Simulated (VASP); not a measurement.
# C₂H₃I₂F: screened Coulomb integrals of an active space by constrained RPA

C₂H₃I₂F, molecule in box, 8 atoms in the cell. PBE, constrained RPA for the effective Coulomb interaction; PAW potentials F_GW, C_GW, I_GW, H_GW (PBE set).

Room added around the molecule (Å): 8; Target states: HOMO-1 to LUMO+1; Empty bands asked for: 429; Cutoff of the response function (eV): 80.

## Input

INCAR.step1:
```
ALGO = Normal
EDIFF = 1E-7
ENCUT = 490
GGA = PE
ISMEAR = -1
LASPH = True
LCHARG = False
LWAVE = True
NELM = 150
PREC = Accurate
SIGMA = 0.02
```

INCAR.step2, as INCAR.step1 but for:
```
- NELM = 150
+ LOPTICS = True
+ NBANDS = 445
+ NELM = 40
+ NELMIN = 12
```

INCAR.step3:
```
ENCUT = 490
PREC = Accurate
ISMEAR = -1
SIGMA = 0.02
LASPH = T
GGA = PE
ALGO = CRPA
NBANDS = 448
ENCUTGW = 80
PRECFOCK = Fast
LOCALIZED_BASIS = BLOCH
LWAVE = F
LCHARG = F
NCRPA_BANDS = 15 16 17 18
NTARGET_STATES = 15 16 17 18
```

KPOINTS:
```
k-points
0
Gamma
  1 1 1
```

POSCAR:
```
H3C2I2F
1.0
   11.1500000000      0.0000000000      0.0000000000
    0.0000000000     11.5700000000      0.0000000000
    0.0000000000      0.0000000000     11.0600000000
F C I H
1 2 2 3
Direct
    0.4346726400      0.4767070100      0.6383951100
    0.5202242100      0.4928781300      0.5534132000
    0.4676771300      0.5017113200      0.4295614800
    0.6412017900      0.3457649000      0.5564240500
    0.3587982100      0.6542351000      0.4139195300
    0.5757488800      0.5664563500      0.5786392400
    0.5374798200      0.5098530700      0.3616048900
    0.4098026900      0.4285825400      0.4094439500
```

Commands (each step's output is kept before the next begins):
```
cat potpaw_PBE.64/F_GW/POTCAR potpaw_PBE.64/C_GW/POTCAR potpaw_PBE.64/I_GW/POTCAR potpaw_PBE.64/H_GW/POTCAR > POTCAR
cp INCAR.step1 INCAR
mpirun -np 4 vasp_std > vasp.out
cp INCAR.step2 INCAR
mpirun -np 4 vasp_std > vasp.out
cp INCAR.step3 INCAR
mpirun -np 4 vasp_std > vasp.out
```

## Result

- Screened Coulomb integral, mean over all pairs of target states (eV): 5.35
- Bare Coulomb integral, mean over all pairs (eV): 6.75
- Screened exchange between different states, mean (eV): 0.30
- Bare exchange between different states, mean (eV): 0.51

Target levels:

| Band | Energy (eV) | Occupation |
|---|---|---|
| 15 | -5.89 | 1.00 |
| 16 | -5.80 | 1.00 |
| 17 | -1.97 | 0.00 |
| 18 | -1.14 | 0.00 |

Screened density-density integrals (eV):

| Band | 15 | 16 | 17 | 18 |
|---|---|---|---|---|
| 15 | 6.61 | 6.08 | 4.88 | 4.95 |
| 16 | 6.08 | 6.91 | 4.82 | 4.94 |
| 17 | 4.88 | 4.82 | 5.44 | 5.07 |
| 18 | 4.95 | 4.94 | 5.07 | 5.13 |

Screened exchange integrals (eV):

| Band | 15 | 16 | 17 | 18 |
|---|---|---|---|---|
| 15 | 6.61 | 0.35 | 0.19 | 0.15 |
| 16 | 0.35 | 6.91 | 0.14 | 0.13 |
| 17 | 0.19 | 0.14 | 5.44 | 0.85 |
| 18 | 0.15 | 0.13 | 0.85 | 5.13 |

Bare density-density integrals (eV):

| Band | 15 | 16 | 17 | 18 |
|---|---|---|---|---|
| 15 | 8.88 | 8.18 | 5.84 | 5.97 |
| 16 | 8.18 | 9.41 | 5.73 | 5.96 |
| 17 | 5.84 | 5.73 | 6.98 | 6.40 |
| 18 | 5.97 | 5.96 | 6.40 | 6.54 |

Limits: another level lies only 0.09 eV from the targets, so small changes of the settings can swap it in.

VASP 6.6.1 took 197 s on 4 cores (AMD EPYC 9R45 (Zen 5)), a shared host.
